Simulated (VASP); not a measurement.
Level of theory: PBEsol GGA, VASP's PBE PAW potentials (set 64) (plane waves; VASP 6.6.1).

The input files of a VASP run:

### KPOINTS
```
Automatic mesh
0
G
6 6 6
```

**POSCAR**
```
Er
1
    3.5885000000     0.0000000000     0.0000000000
   -1.7942500000     3.1077320000     0.0000000000
    0.0000000000     0.0000000000     5.5069700000
Er
2
Direct
  0.3274170000   0.6555290000   0.2477080000
  0.6725830000   0.3444710000   0.7522920000
```

### INCAR
```
SYSTEM = Er
PREC = Accurate
ENCUT = 180
EDIFF = 1E-6
NELM = 100
ALGO = Normal
LREAL = .FALSE.
LASPH = .TRUE.
ISMEAR = -1
SIGMA = 0.136
GGA = PS
LMAXMIX = 6
LWAVE = .FALSE.
LCHARG = .FALSE.
ISIF = 2
ISPIN = 2
LORBIT = 11
```

POTCAR, in this order: Er (PBE.64 set). Program: vasp_std. The INCAR's line for the spin-polarised start is left out here.

The resulting files:

**OSZICAR**
```
...
DAV:  12    -0.817846728108E+01   -0.10594E+01   -0.34781E-01 15130   0.370E+00    0.352E+01
DAV:  13    -0.803825699783E+01    0.14021E+00   -0.44293E-02 17502   0.111E+00    0.345E+01
DAV:  14    -0.781241200937E+01    0.22584E+00   -0.16663E-02 17146   0.885E-01    0.331E+01
DAV:  15    -0.767582276578E+01    0.13659E+00   -0.26618E-02 15210   0.131E+00    0.309E+01
DAV:  16    -0.773128856206E+01   -0.55466E-01   -0.12263E-02 13521   0.834E-01    0.309E+01
DAV:  17    -0.776359313405E+01   -0.32305E-01   -0.28632E-03 14166   0.422E-01    0.313E+01
DAV:  18    -0.789153860344E+01   -0.12795E+00   -0.95303E-03 15482   0.821E-01    0.325E+01
DAV:  19    -0.788180456637E+01    0.97340E-02   -0.72019E-04 15241   0.155E-01    0.323E+01
DAV:  20    -0.789584123603E+01   -0.14037E-01   -0.53923E-04 14478   0.208E-01    0.328E+01
DAV:  21    -0.787730365993E+01    0.18538E-01   -0.49178E-04 14771   0.189E-01    0.324E+01
DAV:  22    -0.788006030470E+01   -0.27566E-02   -0.37677E-05 14241   0.559E-02    0.324E+01
DAV:  23    -0.763018414951E+01    0.24988E+00   -0.32040E-02 13843   0.145E+00    0.301E+01
DAV:  24    -0.707033805846E+01    0.55985E+00   -0.39312E-01 14897   0.390E+00    0.226E+01
DAV:  25    -0.713536488217E+01   -0.65027E-01   -0.27505E-02 13251   0.109E+00    0.227E+01
DAV:  26    -0.698211604907E+01    0.15325E+00   -0.43892E-02 15816   0.126E+00    0.194E+01
DAV:  27    -0.692808765008E+01    0.54028E-01   -0.14058E-02 17542   0.823E-01    0.178E+01
DAV:  28    -0.686236679054E+01    0.65721E-01   -0.86687E-02 15540   0.162E+00    0.170E+01
DAV:  29    -0.680737874417E+01    0.54988E-01   -0.25373E-02 13636   0.111E+00    0.124E+01
DAV:  30    -0.684283270601E+01   -0.35454E-01   -0.12475E-02 13968   0.835E-01    0.142E+01
DAV:  31    -0.683076577078E+01    0.12067E-01   -0.24197E-02 13767   0.989E-01    0.123E+01
DAV:  32    -0.683753926057E+01   -0.67735E-02   -0.55322E-03 18144   0.576E-01    0.127E+01
DAV:  33    -0.683655032713E+01    0.98893E-03   -0.75506E-04 14467   0.168E-01    0.128E+01
DAV:  34    -0.683472075301E+01    0.18296E-02   -0.20222E-03 15457   0.367E-01    0.130E+01
DAV:  35    -0.683404609093E+01    0.67466E-03   -0.13659E-04 14581   0.877E-02    0.130E+01
DAV:  36    -0.684868091917E+01   -0.14635E-01   -0.55033E-03 14535   0.527E-01    0.157E+01
DAV:  37    -0.682627165299E+01    0.22409E-01   -0.46413E-03 14244   0.580E-01    0.144E+01
DAV:  38    -0.682916904493E+01   -0.28974E-02   -0.39762E-03 14010   0.488E-01    0.137E+01
DAV:  39    -0.683355756670E+01   -0.43885E-02   -0.54616E-04 14703   0.161E-01    0.137E+01
DAV:  40    -0.683093320454E+01    0.26244E-02   -0.55331E-03 14429   0.541E-01    0.123E+01
DAV:  41    -0.684169731203E+01   -0.10764E-01   -0.17312E-02 15280   0.103E+00    0.852E+00
DAV:  42    -0.686460477043E+01   -0.22907E-01   -0.31984E-03 14495   0.441E-01    0.831E+00
DAV:  43    -0.687281419409E+01   -0.82094E-02   -0.39830E-03 14174   0.457E-01    0.820E+00
DAV:  44    -0.687501937792E+01   -0.22052E-02   -0.39672E-03 14279   0.457E-01    0.669E+00
DAV:  45    -0.687840486918E+01   -0.33855E-02   -0.85212E-04 14297   0.235E-01    0.621E+00
DAV:  46    -0.689708351853E+01   -0.18679E-01   -0.14300E-02 14241   0.928E-01    0.509E+00
DAV:  47    -0.689646985684E+01    0.61366E-03   -0.43515E-03 15498   0.527E-01    0.563E+00
DAV:  48    -0.689411073983E+01    0.23591E-02   -0.29989E-03 13108   0.396E-01    0.551E+00
DAV:  49    -0.691454718302E+01   -0.20436E-01   -0.64263E-03 14244   0.539E-01    0.700E+00
DAV:  50    -0.690934368354E+01    0.52035E-02   -0.31951E-03 13708   0.360E-01    0.821E+00
DAV:  51    -0.685911102943E+01    0.50233E-01   -0.34101E-02 15188   0.131E+00    0.625E+00
DAV:  52    -0.689121397982E+01   -0.32103E-01   -0.12318E-02 13861   0.883E-01    0.615E+00
DAV:  53    -0.688646284650E+01    0.47511E-02   -0.20373E-03 14384   0.310E-01    0.587E+00
DAV:  54    -0.688036859203E+01    0.60943E-02   -0.54685E-03 15630   0.458E-01    0.539E+00
DAV:  55    -0.688193966706E+01   -0.15711E-02   -0.95006E-04 15251   0.248E-01    0.531E+00
DAV:  56    -0.686906968093E+01    0.12870E-01   -0.41631E-02 15152   0.136E+00    0.604E+00
DAV:  57    -0.687052717639E+01   -0.14575E-02   -0.31198E-03 13139   0.425E-01    0.589E+00
DAV:  58    -0.686990831087E+01    0.61887E-03   -0.49659E-04 14550   0.172E-01    0.593E+00
DAV:  59    -0.686972255185E+01    0.18576E-03   -0.99837E-05 17042   0.807E-02    0.593E+00
DAV:  60    -0.686944268271E+01    0.27987E-03   -0.49719E-04 13819   0.165E-01    0.585E+00
DAV:  61    -0.686506099313E+01    0.43817E-02   -0.22222E-01 14524   0.316E+00    0.804E+00
DAV:  62    -0.688486087084E+01   -0.19800E-01   -0.48096E-02 15540   0.178E+00    0.102E+01
DAV:  63    -0.688286860687E+01    0.19923E-02   -0.72650E-03 15008   0.669E-01    0.987E+00
DAV:  64    -0.688068939756E+01    0.21792E-02   -0.12326E-03 14132   0.270E-01    0.961E+00
DAV:  65    -0.688289055371E+01   -0.22012E-02   -0.45645E-04 14492   0.218E-01    0.973E+00
DAV:  66    -0.688819228569E+01   -0.53017E-02   -0.26270E-02 13967   0.147E+00    0.822E+00
DAV:  67    -0.688929455748E+01   -0.11023E-02   -0.29869E-03 15007   0.369E-01    0.822E+00
DAV:  68    -0.688826489547E+01    0.10297E-02   -0.36377E-04 15139   0.148E-01    0.819E+00
DAV:  69    -0.689028840213E+01   -0.20235E-02   -0.36170E-03 14045   0.729E-01    0.852E+00
DAV:  70    -0.689242209236E+01   -0.21337E-02   -0.14181E-03 14257   0.381E-01    0.913E+00
DAV:  71    -0.684971881044E+01    0.42703E-01   -0.82687E-02 13878   0.221E+00    0.808E+00
DAV:  72    -0.685965427420E+01   -0.99355E-02   -0.78949E-03 13300   0.711E-01    0.743E+00
DAV:  73    -0.685464317525E+01    0.50111E-02   -0.29925E-02 13568   0.123E+00    0.532E+00
DAV:  74    -0.686129174994E+01   -0.66486E-02   -0.16454E-02 15599   0.108E+00    0.399E+00
DAV:  75    -0.686835093842E+01   -0.70592E-02   -0.21400E-03 13958   0.387E-01    0.369E+00
DAV:  76    -0.686814616095E+01    0.20478E-03   -0.16965E-02 14077   0.119E+00    0.277E+00
DAV:  77    -0.686935671730E+01   -0.12106E-02   -0.52634E-03 13976   0.765E-01    0.253E+00
DAV:  78    -0.686830071206E+01    0.10560E-02   -0.36842E-03 15316   0.533E-01    0.244E+00
DAV:  79    -0.686910535488E+01   -0.80464E-03   -0.35270E-03 15449   0.498E-01    0.229E+00
DAV:  80    -0.686993188685E+01   -0.82653E-03   -0.35631E-04 13937   0.162E-01    0.223E+00
DAV:  81    -0.686951086266E+01    0.42102E-03   -0.47497E-03 13983   0.570E-01    0.222E+00
DAV:  82    -0.687009578678E+01   -0.58492E-03   -0.84629E-04 14019   0.289E-01    0.213E+00
DAV:  83    -0.687189620110E+01   -0.18004E-02   -0.66947E-03 14970   0.675E-01    0.154E+00
DAV:  84    -0.687366460053E+01   -0.17684E-02   -0.12198E-02 15004   0.882E-01    0.123E+00
DAV:  85    -0.687495706377E+01   -0.12925E-02   -0.31056E-03 15485   0.482E-01    0.110E+00
DAV:  86    -0.687568105810E+01   -0.72399E-03   -0.89906E-03 15353   0.740E-01    0.163E+00
DAV:  87    -0.687737485808E+01   -0.16938E-02   -0.17753E-03 13213   0.353E-01    0.137E+00
DAV:  88    -0.687758270024E+01   -0.20784E-03   -0.31166E-04 13633   0.133E-01    0.135E+00
DAV:  89    -0.687571629245E+01    0.18664E-02   -0.10944E-03 13106   0.316E-01    0.128E+00
DAV:  90    -0.687637078524E+01   -0.65449E-03   -0.62769E-05 13202   0.644E-02    0.128E+00
DAV:  91    -0.687614791080E+01    0.22287E-03   -0.10709E-03 14767   0.294E-01    0.114E+00
DAV:  92    -0.687660504848E+01   -0.45714E-03   -0.54549E-04 13484   0.215E-01    0.103E+00
DAV:  93    -0.687671508011E+01   -0.11003E-03   -0.48932E-04 15454   0.223E-01    0.101E+00
DAV:  94    -0.687648492789E+01    0.23015E-03   -0.26340E-04 16674   0.144E-01    0.105E+00
DAV:  95    -0.687669635550E+01   -0.21143E-03   -0.42696E-05 13175   0.452E-02    0.103E+00
DAV:  96    -0.687757160020E+01   -0.87524E-03   -0.11877E-03 13275   0.299E-01    0.950E-01
DAV:  97    -0.687740106037E+01    0.17054E-03   -0.13596E-04 13658   0.132E-01    0.971E-01
DAV:  98    -0.687718445167E+01    0.21661E-03   -0.62366E-05 13925   0.819E-02    0.982E-01
DAV:  99    -0.687687430628E+01    0.31015E-03   -0.25155E-04 13977   0.147E-01    0.975E-01
DAV: 100    -0.687683539775E+01    0.38909E-04   -0.14162E-04 13754   0.119E-01
   1 F= -.68768354E+01 E0= -.62400884E+01  d E =-.127349E+01  mag=    -0.1268
```

**OUTCAR**
```
------------------------ aborting loop EDIFF was not reached (unconverged)  ----------------------------
  FORCE on cell =-STRESS in cart. coord.  units (eV):
  Direction    XX          YY          ZZ          XY          YZ          ZX
  --------------------------------------------------------------------------------------
  Total      -31.5253584    -31.7514730    -30.3669578     -0.0320690     -0.0162148      0.0008255
  in kB     -822.4346395   -828.3335265   -792.2142462     -0.8366162     -0.4230122      0.0215366
  external PRESSURE =    -814.3274707 kB  Pullay stress =       0.0000000 kB
  volume of cell :       61.41
      direct lattice vectors                 reciprocal lattice vectors
     3.588500000  0.000000000  0.000000000     0.278667967  0.160889034  0.000000000
    -1.794250000  3.107732000  0.000000000     0.000000000  0.321778068  0.000000000
     0.000000000  0.000000000  5.506970000     0.000000000  0.000000000  0.181588060
 POSITION                                       TOTAL-FORCE (eV/Angst)
 -----------------------------------------------------------------------------------
     -0.00125      2.03721      1.36412         0.005404      0.022766      0.063659
      1.79550      1.07052      4.14285        -0.005404     -0.022766     -0.063659
 -----------------------------------------------------------------------------------
    total drift:                               -0.000000     -0.000000      0.000000
  FREE ENERGIE OF THE ION-ELECTRON SYSTEM (eV)
  ---------------------------------------------------
  free  energy   TOTEN  =        -6.8768353978 eV

  energy  without entropy=       -5.6033413331  energy(sigma->0) =       -6.24008837

 total charge

# of ion       s       p       d       f       tot
--------------------------------------------------
    1        2.092   6.421   0.542  11.476  20.530
    2        2.092   6.421   0.542  11.476  20.530
--------------------------------------------------
tot          4.184  12.841   1.083  22.952  41.061

 magnetization (x)

# of ion       s       p       d       f       tot
--------------------------------------------------
    1       -0.000  -0.005  -0.037   0.019  -0.023
    2       -0.000  -0.005  -0.037   0.019  -0.023
--------------------------------------------------
tot         -0.000  -0.010  -0.073   0.038  -0.045
```
(Selected blocks of OUTCAR.)

File stdout:
```
...
DAV:  81    -0.686951086266E+01    0.42102E-03   -0.47497E-03 13983   0.570E-01    0.222E+00
DAV:  82    -0.687009578678E+01   -0.58492E-03   -0.84629E-04 14019   0.289E-01    0.213E+00
DAV:  83    -0.687189620110E+01   -0.18004E-02   -0.66947E-03 14970   0.675E-01    0.154E+00
DAV:  84    -0.687366460053E+01   -0.17684E-02   -0.12198E-02 15004   0.882E-01    0.123E+00
DAV:  85    -0.687495706377E+01   -0.12925E-02   -0.31056E-03 15485   0.482E-01    0.110E+00
DAV:  86    -0.687568105810E+01   -0.72399E-03   -0.89906E-03 15353   0.740E-01    0.163E+00
DAV:  87    -0.687737485808E+01   -0.16938E-02   -0.17753E-03 13213   0.353E-01    0.137E+00
DAV:  88    -0.687758270024E+01   -0.20784E-03   -0.31166E-04 13633   0.133E-01    0.135E+00
DAV:  89    -0.687571629245E+01    0.18664E-02   -0.10944E-03 13106   0.316E-01    0.128E+00
DAV:  90    -0.687637078524E+01   -0.65449E-03   -0.62769E-05 13202   0.644E-02    0.128E+00
DAV:  91    -0.687614791080E+01    0.22287E-03   -0.10709E-03 14767   0.294E-01    0.114E+00
DAV:  92    -0.687660504848E+01   -0.45714E-03   -0.54549E-04 13484   0.215E-01    0.103E+00
DAV:  93    -0.687671508011E+01   -0.11003E-03   -0.48932E-04 15454   0.223E-01    0.101E+00
DAV:  94    -0.687648492789E+01    0.23015E-03   -0.26340E-04 16674   0.144E-01    0.105E+00
DAV:  95    -0.687669635550E+01   -0.21143E-03   -0.42696E-05 13175   0.452E-02    0.103E+00
DAV:  96    -0.687757160020E+01   -0.87524E-03   -0.11877E-03 13275   0.299E-01    0.950E-01
DAV:  97    -0.687740106037E+01    0.17054E-03   -0.13596E-04 13658   0.132E-01    0.971E-01
DAV:  98    -0.687718445167E+01    0.21661E-03   -0.62366E-05 13925   0.819E-02    0.982E-01
DAV:  99    -0.687687430628E+01    0.31015E-03   -0.25155E-04 13977   0.147E-01    0.975E-01
DAV: 100    -0.687683539775E+01    0.38909E-04   -0.14162E-04 13754   0.119E-01

 -----------------------------------------------------------------------------
|                                                                             |
|           W    W    AA    RRRRR   N    N  II  N    N   GGGG   !!!           |
|           W    W   A  A   R    R  NN   N  II  NN   N  G    G  !!!           |
|           W    W  A    A  R    R  N N  N  II  N N  N  G       !!!           |
|           W WW W  AAAAAA  RRRRR   N  N N  II  N  N N  G  GGG   !            |
|           WW  WW  A    A  R   R   N   NN  II  N   NN  G    G                |
|           W    W  A    A  R    R  N    N  II  N    N   GGGG   !!!           |
|                                                                             |
|     The electronic self-consistency was not achieved in the given           |
|     number of steps (NELM). The forces and other quantities evaluated       |
|     might not be reliable so examine the results carefully. If you find     |
|     spurious results, we suggest increasing NELM, if you were close to      |
|     convergence or switching to a different ALGO or adjusting the           |
|     density mixing parameters otherwise.                                    |
|                                                                             |
 -----------------------------------------------------------------------------

   1 F= -.68768354E+01 E0= -.62400884E+01  d E =-.127349E+01  mag=    -0.1268
```

The run did not converge; its last values are not results.

At this cut-off the stress carries a Pulay error, which pulls relaxed volumes low.  180 eV is far too low for erbium's 4f and semicore states, so the energy and the moments suffer too. The run starts from parallel moments of 3 μB per atom, which have all but vanished by the last step; real erbium keeps a large local 4f moment.

The structure comes from a computed database's Er entry; how it stands against other phases isn't given here. The cell was not relaxed at this level, atoms are displaced from their ideal sites. The k-mesh is coarse (spacing up to 0.34 per Å, 2π included), so the numbers may not be converged in it. The run is one of a series of settings (ENCUT = 180, ISMEAR = -1, KPOINTS 6×6×6 Γ-centred mesh against the base run), some of them coarse on purpose.
